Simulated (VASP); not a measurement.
The system is Ga2PN.

```
Ga N P
1.0
     0.00000   -2.48966   -2.48966
    -2.48966    0.00000   -2.48966
     2.48966    2.48966   -4.97931
Ga N P
2 1 1
Direct
  0.50000 0.50000 0.50000
  0.00000 0.00000 0.00000
  0.87500 0.87500 0.37500
  0.37500 0.37500 0.87500
```

The cell comes from a database or a generator and needn't be the stable form of this composition.

* Program: VASP 6.6.1
* Task: relaxation of cell and atoms
* Functional: PBEsol
* Potentials or basis: VASP PAW PBE potentials, release 64 (Ga_d, N, P)
* Cutoff: 600 eV
* k mesh: 8 × 8 × 8
* Occupations: gaussian, width 0.02 eV
* Spin: no spin polarisation

At the start: pressure 5.1 GPa; volume 15.43 Å³/atom.

**Question.** How do energy, volume and symmetry change on relaxing?

**Answer.** Over 10 steps the energy falls by 193.1 meV/atom and the volume is 15.53 Å³/atom (+0.6 %); space group R3m (No. 160, to 0.05 Å).

Step by step:
| step | energy change (eV) | largest force (eV/Å) | pressure (GPa) | volume (Å³) |
| --- | --- | --- | --- | --- |
| 1 | 0.0000 | 3.8629 | 5.12 | 61.73 |
| 2 | -0.6643 | 0.6248 | -5.86 | 66.23 |
| 3 | -0.6671 | 0.8479 | -5.38 | 65.92 |
| 4 | -0.7375 | 0.6458 | 2.01 | 61.51 |
| 5 | -0.7517 | 0.3670 | -0.40 | 62.72 |
| 6 | -0.7684 | 0.2176 | 0.34 | 62.07 |
| 7 | -0.7690 | 0.2347 | 0.51 | 61.92 |
| 8 | -0.7717 | 0.0811 | -0.19 | 62.21 |
| 9 | -0.7718 | 0.0644 | -0.11 | 62.17 |
| 10 | -0.7722 | 0.0143 | 0.05 | 62.11 |

Final structure:
```yaml
crystal:
  lattice:
    - [0.00000, -2.48054, -2.48054]
    - [-2.48054, 0.00000, -2.48054]
    - [2.53813, 2.53813, -5.01867]
  atoms:
    - { symbol: Ga, position: [0.51083, 0.51083, 0.46752] }
    - { symbol: Ga, position: [0.98699, 0.98699, 0.03902] }
    - { symbol: N, position: [0.87547, 0.87547, 0.37360] }
    - { symbol: P, position: [0.37672, 0.37672, 0.86985] }
```

Caveat: the PAW data sets were made with another functional, which shifts forces and pressure a little.

The PBEsol cell relaxation behind this (4 atoms in its input) took 6.4 min of wall time on 4 MPI ranks of Intel Xeon Platinum 8488C (Sapphire Rapids). The command was `mpirun -np 4 vasp_std > vasp.out`. The host was shared with other jobs, which can slow a run.
